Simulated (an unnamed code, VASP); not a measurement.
## Si: VASP beside the unnamed code

Wanted: the spread between two codes on one cell, functional and k mesh. Of the first pair: The cell is taken from a series of runs on this material, whose earlier steps may have relaxed, scaled, displaced or heated it; both programs get it as it stands.

Program: the unnamed code. Level of theory: plane waves, with VASP 6.6.1 beside it; LDA. Results are calculated unless marked as measured.

## 1. Set-up

The cell holds 30 atoms: 30 Si. Its edges and angles: a = 8.498 Å, b = 8.498 Å, c = 8.498 Å, α = 90.0°, β = 90.0°, γ = 90.0°. Kind glass; density_g_cm3 2.28; melt_temperature_k 2800; route random start, relaxed, short melt, two cooling runs, relaxed.

## 2. The unnamed code: single point, LDA, pair 1

The unnamed code runs on its default PAW (the set named soft_2) files.

With cell and atoms fixed, the geometry can't cause a difference; cores, projectors, grids and the points listed under the comparison can.

The input, input.yaml:

```yaml
crystal:
  lattice:
    - [8.4978037057, 0.0, 0.0]
    - [0.0, 8.4978037057, 0.0]
    - [0.0, 0.0, 8.4978037057]
  atoms:
    - { symbol: Si, position: [0.5586549674, 0.3003664806, 0.649352657] }
    - { symbol: Si, position: [0.0388987614, 0.6266933108, 0.5778725861] }
    - { symbol: Si, position: [0.3238989248, 0.0906383277, 0.2648714679] }
    - { symbol: Si, position: [0.7344287362, 0.667897042, 0.0352449205] }
    - { symbol: Si, position: [0.6895595173, 0.8573482728, 0.4104048475] }
    - { symbol: Si, position: [0.7020545715, 1.1334445445, 0.4878712358] }
    - { symbol: Si, position: [0.8557338694, 0.5807741899, 0.373336346] }
    - { symbol: Si, position: [0.5711324777, 1.0894020219, 0.1193204182] }
    - { symbol: Si, position: [0.6132572331, 0.2779148187, -0.0812420755] }
    - { symbol: Si, position: [0.2914134193, 0.7273449498, 0.5792767859] }
    - { symbol: Si, position: [0.8751780426, 0.8376207983, 0.6186900988] }
    - { symbol: Si, position: [0.3629014803, 0.5259569704, 0.4079627567] }
    - { symbol: Si, position: [0.6161269094, 0.6667284457, 0.7829672966] }
    - { symbol: Si, position: [0.5783068672, 0.5485812941, 0.2322988002] }
    - { symbol: Si, position: [0.5584459825, 0.9076576669, 0.6540566892] }
    - { symbol: Si, position: [0.3278411981, 0.0434173283, 0.5448089416] }
    - { symbol: Si, position: [0.2890384107, 0.3425522914, 0.6092156325] }
    - { symbol: Si, position: [-0.0385776501, 0.3352716988, 0.2126843373] }
    - { symbol: Si, position: [0.6862419911, 1.2934420072, 0.2725661541] }
    - { symbol: Si, position: [0.3695128641, 0.5467359285, -0.2143086186] }
    - { symbol: Si, position: [0.9152878227, 0.1792572608, 0.6563276705] }
    - { symbol: Si, position: [1.0287578393, 0.0603334939, 0.225360739] }
    - { symbol: Si, position: [0.7693955284, 1.013673434, -0.1763782533] }
    - { symbol: Si, position: [1.0569886919, 1.008761604, 0.498325857] }
    - { symbol: Si, position: [1.0030650676, 0.4174473006, 0.7486309198] }
    - { symbol: Si, position: [0.2390124452, 0.3569238201, 0.230909536] }
    - { symbol: Si, position: [0.7518521174, 0.4906087879, 0.6158296164] }
    - { symbol: Si, position: [0.8009974591, 0.9293744364, 0.0940392106] }
    - { symbol: Si, position: [0.852255398, 0.424647246, -0.0231544859] }
    - { symbol: Si, position: [0.4084624294, 0.438964103, 0.0311058637] }
kpoints:
  mp_grid: { grid: [2, 2, 2] }
scf:
  occupations: { method: fermi_dirac, width: 0.03 }
  n_extra_bands: 30
hamiltonian:
  xc: lda
  pseudopotentials: { kind: paw }
output:
  forces: true
  stress: true
  efg: { contact_densities: true }
  dos:
    projected:
      site_lists:
        Si: [0, 1, 2, 3, 4, 5, 6, 7, 8, 9, 10, 11, 12, 13, 14, 15, 16, 17, 18, 19, 20, 21, 22, 23, 24, 25, 26, 27, 28, 29]
    de: 0.05
    e_range: [-30, 12]
    method: { smearing: { sigma: 0.15, scheme: gaussian } }
```

Launch:

```sh
$ dft run input.yaml --threads 8 --pin off --max-ram 40960MiB --backend cuda --events-out ev --progress --plain --runs-dir out
```

Numbers of over 12 decimals in the logs are rounded to 6 here.

The program printed:

```text
scf.n_extra_bands = 30 over 60 filled bands (N_el = 120.0): the run solves 90 bands
Engine: dft, aarch64-unknown-linux-gnu
Pseudopotentials: kind: paw
Pseudopotential: Si, paw, valence charge 4, recommended cutoff 420 eV (normal), Si.paw
Functional definition: SPW92
  exchange = slater_x
  correlation = pw_c
[...]
Crystal: 30 atoms, lattice volume = 613.649 Å³
Basis set: ecut = 420 eV, 11981 PW (Γ)
Bands: 90, of which v1, the nominal top of the filled ones, is band 60 counted from 1 (59 counted from 0)
Symmetry: 1 space group operations
Space group: P1 (ITA 1), of the structure as read, at distance tolerance 8.5e-5 Å
k-points: 8
Non-local potential: Si, projectors of the file, l = 0: 2, l = 1: 2, l = 2: 2
PAW form: soft (Blöchl's): semilocal exchange-correlation on the pseudo side does not see the compensation charge
PAW frozen core: Si, regenerated for the run's functional, and the local potential with it (the file was generated under x = pbe(κ = 0.804, μ = 0.219515), c = pbe(β = 0.066725))
PAW one-centre angular grid: Si, 110 points (default); XC on 64 Gauss nodes
Initial density: superposition of atomic densities (neutral atoms: chi_scale 0, normalization atom), corrected by the library's trained network
Initial wavefunctions: pseudopotential atomic-orbital guess
[...]
Functional: x = slater, c = lda
SCF iter   1: F=—  HF=-18246.797240 eV  |F-HF|=—  |Δ(HF+E_count)|=         —  Δρ=5.00e-3  dr2=3.66e-1  ethr=1.77e-3  ⟨swp⟩=7.6  Hψ=3943  notcnv=0  defer=86
preconditioner: auto → LDOS  [metal: Δε(μ)=0.039 eV  Ē_g=7.536 eV  σ=0.030 eV  W_gap=0.31  n_scr=80 (ndim 8)  ℏωp=16.4 eV  f_vac=0.054  D(μ)=6.12/eV (n_scr^D=26)  β→1.0]
SCF iter   2: F=—  HF=-18246.749007 eV  |F-HF|=—  |Δ(HF+E_count)|=   4.82e-2  Δρ=2.55e-3  dr2=2.09e-1  ethr=3.05e-4  ⟨swp⟩=3.8  Hψ=1425  notcnv=0  defer=161
SCF iter   3: F=—  HF=-18246.710710 eV  |F-HF|=—  |Δ(HF+E_count)|=   3.83e-2  Δρ=6.69e-4  dr2=1.45e-2  ethr=1.74e-4  ⟨swp⟩=3.0  Hψ=1021  notcnv=0  defer=161
SCF iter   4: F=—  HF=-18246.708150 eV  |F-HF|=—  |Δ(HF+E_count)|=   2.56e-3  Δρ=1.54e-4  dr2=4.36e-4  ethr=1.21e-5  ⟨swp⟩=2.0  Hψ=919  notcnv=0  defer=161
SCF iter   5: F=—  HF=-18246.708660 eV  |F-HF|=—  |Δ(HF+E_count)|=   5.10e-4  Δρ=5.10e-5  dr2=3.45e-5  ethr=3.63e-7  ⟨swp⟩=2.0  Hψ=1024  notcnv=0  defer=161
SCF iter   6: F=—  HF=-18246.708151 eV  |F-HF|=—  |Δ(HF+E_count)|=   5.08e-4  Δρ=1.68e-5  dr2=3.62e-6  ethr=2.88e-8  ⟨swp⟩=2.2  Hψ=1155  notcnv=0  defer=161
SCF iter   7: F=—  HF=-18246.708151 eV  |F-HF|=—  |Δ(HF+E_count)|=   1.82e-7  Δρ=5.29e-6  dr2=2.92e-7  ethr=3.02e-9  ⟨swp⟩=2.1  Hψ=907  notcnv=0  defer=161
SCF iter   8: F=-18246.708151 eV  HF=-18246.708151 eV  |F-HF|=3.44e-8  |Δ(HF+E_count)|=   1.89e-8  Δρ=1.75e-6  dr2=4.57e-8  ethr=8.33e-11  ⟨swp⟩=17.9  Hψ=4574  notcnv=0
SCF 1 converged in 8 iterations: F = -18246.708151 eV  dr2 = 4.57e-8
  greatest PAW one-centre occupation: 0.682 electrons in one spin orbital (limit 2), on the Si atom at site 16 (counted from 0), in its partial waves of l = 0
SCF converged after 8 iterations
Free energy (F): -18246.708151 eV
Harris-Foulkes:  -18246.708151 eV  (|F-HF|=3.44e-8)
Internal energy: -18246.686857 eV  (E = F + TS)
E sigma→0 (E₀):  -18246.697504 eV
Entropy (-TS):   -0.021294 eV (-0.710 meV/atom)
Fermi energy:    5.858888 eV
--- Per-component energies (eV) ---
  E_band       = 85.826485
  E_kinetic    = 1223.326602
  E_local      = -1819.604877  (includes V_loc(G=0)·N_el)
  E_nonlocal   = 810.634180
  E_hartree    = 686.998672
  E_xc         = -1651.442350
  E_vxc        = -1422.437721  (∫ρ·V_xc dr)
  E_paw        = -14577.667494  (= ΣΔE_a)
  E_vpaw       = -80.088690  (= ΣTr[D̂ρ^β])
  E_aug_tail   = 0.000180  (compensation charges beyond the density's cutoff)
  E_ewald      = -2921.461692
  E_core_change = 2.529922  (= ΣΔE_core)
  E_smearing   = -0.021294  (= −TS)
  E_closure    = -0.000000  (closes the sum)
  Σ components = -18246.708151   (vs F -18246.708151, Δ=0.00e0)
--- Forces (eV/Å), atoms counted from 1 ---
  atom   1  Si    -0.00077684     0.02050715    -0.00105979
  atom   2  Si    -0.02046526    -0.00921669     0.00004921
  atom   3  Si     0.00741377    -0.00065020     0.00597791
[...]
electrostatic potential = -1358.527684 V   contact ρ = 12693.995025 e/Å³
  atom  22  Si V_zz =    -2.112502   η = 0.6284   by run symmetry: allowed
            electrostatic potential = -1357.771450 V   contact ρ = 12696.658282 e/Å³
  atom  23  Si V_zz =    +3.467305   η = 0.6158   by run symmetry: allowed
            electrostatic potential = -1358.018456 V   contact ρ = 12696.168474 e/Å³
  atom  24  Si V_zz =    +2.362380   η = 0.5380   by run symmetry: allowed
            electrostatic potential = -1358.421275 V   contact ρ = 12694.724824 e/Å³
  atom  25  Si V_zz =    +2.868146   η = 0.7390   by run symmetry: allowed
            electrostatic potential = -1358.357283 V   contact ρ = 12694.632774 e/Å³
  atom  26  Si V_zz =    +1.109192   η = 0.1457   by run symmetry: allowed
            electrostatic potential = -1358.167466 V   contact ρ = 12694.913702 e/Å³
  atom  27  Si V_zz =    +3.350494   η = 0.5235   by run symmetry: allowed
            electrostatic potential = -1358.360475 V   contact ρ = 12695.059272 e/Å³
  atom  28  Si V_zz =    -1.941872   η = 0.8424   by run symmetry: allowed
            electrostatic potential = -1357.744060 V   contact ρ = 12694.641458 e/Å³
  atom  29  Si V_zz =    +1.040163   η = 0.8883   by run symmetry: allowed
            electrostatic potential = -1358.274622 V   contact ρ = 12694.233105 e/Å³
  atom  30  Si V_zz =    -3.010810   η = 0.9501   by run symmetry: allowed
            electrostatic potential = -1358.337353 V   contact ρ = 12695.284396 e/Å³
--- Band table (eV; the first three rows and the last of 8) ---
  k-point 0: bands = [... 56 lower, 4.8008, 4.9219, 5.2611, 5.4619, 5.8964, 6.2306, 6.4600, 6.6046, ... 1 higher]
  k-point 1: bands = [... 56 lower, 5.1900, 5.4110, 5.4324, 5.6827, 5.9834, 6.2600, 6.4846, 6.6946, ... 1 higher]
  k-point 2: bands = [... 56 lower, 5.4026, 5.4969, 5.5590, 5.7629, 5.9418, 6.3037, 6.4091, 6.7206, ... 1 higher]
  k-point 7: bands = [... 56 lower, 5.3830, 5.5635, 5.6671, 5.8443, 6.3056, 6.5854, 6.6363, 6.7703, ... 1 higher]
```

It took 3.1 s on 1 × NVIDIA GB200 with 8 threads of Arm Neoverse V2, shared host; peak memory 1.3 GiB.

(Continued in part 2 of 3.)

[Lines on the potential files, build, host, timing and source positions are cut from VASP's logs without a mark.]

[Logs are printed without paths, hosts, clocks, repeated set-up lines and the standing remarks that a program may print on its own settings, such as how far it seeks lower states.]

[Hosts, paths, dates, database ids (printed as entryN), source tags and the programs' standing remarks are cut or masked in the printed files.]

[VASP runs that did not converge can be left out without a line of their own.]
